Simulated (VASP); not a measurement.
Level of theory: revPBE GGA, VASP's PBE PAW potentials (set 64) (plane waves; VASP).

Input for VASP

**INCAR**
```
ALGO = Normal
EDIFF = 1E-6
ENCUT = 300
GGA = RE
ISIF = 2
ISMEAR = -1
LASPH = .TRUE.
LCHARG = .FALSE.
LMAXMIX = 4
LREAL = .FALSE.
LWAVE = .FALSE.
NELM = 100
PREC = Accurate
SIGMA = 0.02
SYSTEM = FeS2
```

File POSCAR:
```
FeS2
1
    5.4551060000     0.0000000000     0.0000000000
    0.0000000000     5.4551060000     0.0000000000
    0.0000000000     0.0000000000     5.4551060000
Fe S
4 8
Direct
  0.0000000000   0.5000000000   0.5000000000
  0.5000000000   0.5000000000   0.0000000000
  0.5000000000   0.0000000000   0.5000000000
  0.0000000000   0.0000000000   0.0000000000
  0.3853800000   0.1146200000   0.8853800000
  0.6146200000   0.8853800000   0.1146200000
  0.1146200000   0.8853800000   0.3853800000
  0.8853800000   0.1146200000   0.6146200000
  0.8853800000   0.3853800000   0.1146200000
  0.1146200000   0.6146200000   0.8853800000
  0.6146200000   0.6146200000   0.6146200000
  0.3853800000   0.3853800000   0.3853800000
```

### KPOINTS
```
Automatic mesh
0
Gamma
4 4 4
0 0 0
```

POTCAR, in this order: Fe S (PBE.64 set). Program: vasp_std.

Output of the run:

**OUTCAR**
```
 ion  position               nearest neighbor table
   1  0.000  0.500  0.500-   7 2.28   8 2.28   9 2.28  10 2.28  11 2.28  12 2.28
   2  0.500  0.500  0.000-   5 2.28   6 2.28   9 2.28  10 2.28  11 2.28  12 2.28
   3  0.500  0.000  0.500-   5 2.28   6 2.28   7 2.28   8 2.28  11 2.28  12 2.28
   4  0.000  0.000  0.000-   5 2.28   6 2.28   7 2.28   8 2.28   9 2.28  10 2.28
   5  0.385  0.115  0.885-   6 2.17   3 2.28   4 2.28   2 2.28
   6  0.615  0.885  0.115-   5 2.17   3 2.28   4 2.28   2 2.28
   7  0.115  0.885  0.385-   8 2.17   3 2.28   4 2.28   1 2.28
   8  0.885  0.115  0.615-   7 2.17   3 2.28   4 2.28   1 2.28
   9  0.885  0.385  0.115-  10 2.17   2 2.28   4 2.28   1 2.28
  10  0.115  0.615  0.885-   9 2.17   2 2.28   4 2.28   1 2.28
  11  0.615  0.615  0.615-  12 2.17   2 2.28   3 2.28   1 2.28
  12  0.385  0.385  0.385-  11 2.17   2 2.28   3 2.28   1 2.28
  LATTYP: Found a simple cubic cell.
 ALAT       =     5.4551060000
 Subroutine PRICEL returns:
 Original cell was already a primitive cell.
 Subroutine GETGRP returns: Found 24 space group operations
The static configuration has the point symmetry S_6 .
 The point group associated with its full space group is T_h .
The dynamic configuration has the point symmetry S_6 .
 Subroutine INISYM returns: Found 24 space group operations
 Subroutine IBZKPT returns following result:
 Found     11 irreducible k-points:

 Following reciprocal coordinates:
            Coordinates               Weight
  0.000000  0.000000  0.000000      1.000000
  0.250000  0.000000  0.000000      6.000000
  0.500000  0.000000  0.000000      3.000000
  0.250000  0.250000  0.000000     12.000000
  0.500000  0.250000  0.000000      6.000000
 -0.250000  0.500000  0.000000      6.000000
  0.500000  0.500000  0.000000      3.000000
  0.250000  0.250000  0.250000      8.000000
  0.500000  0.250000  0.250000     12.000000
  0.500000  0.500000  0.250000      6.000000
  0.500000  0.500000  0.500000      1.000000
   k-points           NKPTS =     11   k-points in BZ     NKDIM =     11   number of bands    NBANDS=     48
   number of dos      NEDOS =    301   number of ions     NIONS =     12
...
```

OSZICAR:
```
       N       E                     dE             d eps       ncg     rms          rms(c)
DAV:   1     0.607211760399E+03    0.60721E+03   -0.24237E+04  1056   0.112E+03
DAV:   2     0.211374108810E+02   -0.58607E+03   -0.56657E+03  1056   0.348E+02
DAV:   3    -0.677093819955E+02   -0.88847E+02   -0.85149E+02  1552   0.133E+02
DAV:   4    -0.732854475818E+02   -0.55761E+01   -0.55176E+01  1496   0.371E+01
DAV:   5    -0.734425210005E+02   -0.15707E+00   -0.15635E+00  1544   0.644E+00    0.390E+01
DAV:   6    -0.919634553301E+02   -0.18521E+02   -0.25440E+02  1648   0.129E+02    0.523E+01
DAV:   7    -0.660407162475E+02    0.25923E+02   -0.11613E+02  1608   0.133E+02    0.154E+01
DAV:   8    -0.679460604243E+02   -0.19053E+01   -0.22489E+01  1448   0.186E+01    0.938E+00
DAV:   9    -0.673934327275E+02    0.55263E+00   -0.21936E+00  1616   0.125E+01    0.325E+00
DAV:  10    -0.673639967968E+02    0.29436E-01   -0.44113E-01  1696   0.338E+00    0.950E-01
DAV:  11    -0.673642875071E+02   -0.29071E-03   -0.27537E-02  1448   0.124E+00    0.276E-01
DAV:  12    -0.673645439851E+02   -0.25648E-03   -0.21808E-03  1456   0.362E-01    0.192E-01
DAV:  13    -0.673643632788E+02    0.18071E-03   -0.36844E-04  1672   0.122E-01    0.930E-02
DAV:  14    -0.673643104374E+02    0.52841E-04   -0.20980E-04  1664   0.827E-02    0.223E-02
DAV:  15    -0.673643141741E+02   -0.37367E-05   -0.16868E-05  1376   0.331E-02    0.169E-02
DAV:  16    -0.673643149581E+02   -0.78394E-06   -0.73469E-07   744   0.842E-03
   1 F= -.67364315E+02 E0= -.67364315E+02  d E =-.386187E-08
```

File OUTCAR:
```
------------------------ aborting loop because EDIFF is reached ----------------------------------------
  FORCE on cell =-STRESS in cart. coord.  units (eV):
  Direction    XX          YY          ZZ          XY          YZ          ZX
  --------------------------------------------------------------------------------------
  Total       -1.7803373     -1.7803373     -1.7803373     -0.0000000     -0.0000000      0.0000000
  in kB      -17.5712755    -17.5712755    -17.5712755     -0.0000000     -0.0000000      0.0000000
  external PRESSURE =     -17.5712755 kB  Pullay stress =       0.0000000 kB
  volume of cell :      162.33
      direct lattice vectors                 reciprocal lattice vectors
     5.455106000  0.000000000  0.000000000     0.183314495  0.000000000  0.000000000
     0.000000000  5.455106000  0.000000000     0.000000000  0.183314495  0.000000000
     0.000000000  0.000000000  5.455106000     0.000000000  0.000000000  0.183314495
  FREE ENERGIE OF THE ION-ELECTRON SYSTEM (eV)
  ---------------------------------------------------
  free  energy   TOTEN  =       -67.3643149581 eV

  energy  without entropy=      -67.3643149542  energy(sigma->0) =      -67.36431496
```
(Selected blocks of OUTCAR.)

OUTCAR:
```
 val. band max:        7.6398507008   @ k =   0.2500   0.2500   0.0000

 cond. band min:       8.3311685491   @ k =   0.0000   0.0000   0.0000


 Fermi energy:         8.0190244979

 k-point     1 :       0.0000    0.0000    0.0000
  band No.  band energies     occupation
      1      -9.0619      2.00000
      2      -7.0364      2.00000
      3      -7.0364      2.00000
      4      -7.0364      2.00000
      5      -4.5915      2.00000
      6      -4.5915      2.00000
      7      -4.5915      2.00000
      8      -3.2341      2.00000
      9       1.2139      2.00000
     10       1.2139      2.00000
     11       1.2139      2.00000
     12       1.9157      2.00000
     13       1.9157      2.00000
     14       1.9157      2.00000
     15       2.7573      2.00000
     16       2.7573      2.00000
     17       2.8658      2.00000
     18       2.8658      2.00000
     19       2.8658      2.00000
     20       2.8973      2.00000
     21       3.9968      2.00000
     22       3.9968      2.00000
     23       3.9969      2.00000
     24       4.3548      2.00000
     25       4.3549      2.00000
     26       5.1212      2.00000
     27       5.1212      2.00000
     28       5.1212      2.00000
     29       6.6902      2.00000
     30       6.6902      2.00000
     31       6.6902      2.00000
     32       7.2102      2.00000
     33       7.2102      2.00000
     34       7.3496      2.00000
     35       7.3496      2.00000
     36       7.3496      2.00000
     37       7.3550      2.00000
     38       7.3550      2.00000
     39       7.3550      2.00000
     40       7.6095      2.00000
     41       8.3312      0.00000
     42       9.1266      0.00000
     43       9.1266      0.00000
     44       9.1267      0.00000
     45      10.7447      0.00000
     46      10.8484      0.00000
     47      10.8566      0.00000
     48      10.8608      0.00000

 k-point     2 :       0.2500    0.0000    0.0000
  band No.  band energies     occupation
...
```

At this cut-off the stress carries a Pulay error, which pulls relaxed volumes low.

The structure comes from a computed database's FeS2 entry; how it stands against other phases isn't given here. The cell was not relaxed at this level. The run is not spin-polarised, so no magnetic state was tried.
